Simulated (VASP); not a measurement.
```xyz
4
Lattice="1.9403 -3.3608 0.0000 1.9403 3.3608 0.0000 0.0000 0.0000 4.8260" Properties=species:S:1:pos:R:3 pbc="T T T"
Mn     1.9403     3.3608     2.4130
Mn     1.9403     3.3608     0.0000
As     1.9403     1.1203     1.2065
As     1.9403    -1.1203     3.6195
```

Calculation: vdW-DF2, VASP's PBE PAW potentials (set 64) (plane waves; VASP). Numerical set-up: 520 eV cut-off, 10×10×7 Γ-centred mesh, tetrahedra with Blöchl corrections, potentials Mn_pv As.

The cores are frozen, which limits the accuracy of field gradients.

### Question
Give the principal components of the electric field gradient (V/Å²) and the asymmetry η at each nucleus.

### Answer

```json
[
 {"atom": "Mn1", "Vxx": "-5.4", "Vyy": "-5.3", "Vzz": "10.7", "η": "0.00"},
 {"atom": "Mn2", "Vxx": "-5.4", "Vyy": "-5.3", "Vzz": "10.7", "η": "0.00"},
 {"atom": "As3", "Vxx": "-37.1", "Vyy": "-37.1", "Vzz": "74.2", "η": "0.00"},
 {"atom": "As4", "Vxx": "-37.1", "Vyy": "-37.1", "Vzz": "74.2", "η": "0.00"}
]
```

The compound is MnAs in the NiAs type structure. It was relaxed first, which changed the volume by -8 %. The run is not spin-polarised, so no magnetic state was tried.
